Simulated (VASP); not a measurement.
VASP runs on Tm$_{2}$S$_{3}$ (a trial cell in the Bi2Te3 structure, space group R-3m) share one base input (PBE GGA, plane waves, VASP's PBE PAW potentials (set 64)) and change the settings named in each case.

### INCAR
```
SYSTEM  =  Tm2S3
PREC  =  Accurate; ENCUT  =  400; LREAL  =  .FALSE.
LASPH  =  .TRUE.
EDIFF  =  1E-6; NELM  =  100; ALGO  =  Normal
LMAXMIX  =  6
ISMEAR  =  0; SIGMA  =  0.05
GGA  =  PE
ISIF  =  2
LWAVE  =  .FALSE.; LCHARG  =  .FALSE.
```

POSCAR:
```
Tm2S3
1
    1.8717570000     1.0806600000     8.6888720000
   -1.8717570000     1.0806600000     8.6888720000
    0.0000000000    -2.1613190000     8.6888720000
Tm S
2 3
Direct
  0.3990000000   0.3990000000   0.3990000000
  0.6010000000   0.6010000000   0.6010000000
  0.0000000000   0.0000000000   0.0000000000
  0.2080000000   0.2080000000   0.2080000000
  0.7920000000   0.7920000000   0.7920000000
```

**KPOINTS**
```
Automatic mesh
0
Gamma
6 6 6
0 0 0
```

POTCAR, in this order: Tm_3 S (PBE.64 set). Program: vasp_std.

```csv
change,P (GPa),electronic steps
base run,3.69,13
EDIFF = 1E-2,3.78,9
EDIFF = 1E-3,3.74,10
EDIFF = 1E-4,3.73,11
EDIFF = 1E-5,3.69,12
```
 The 4f electrons are frozen in the core of the lanthanide potential, so 4f levels, which can set the real gap, and their magnetism are missing.

The structure was generated: Tm2S3 was put into the Bi2Te3 type (R-3m), which need not be its known phase. The cell was not relaxed at this level.
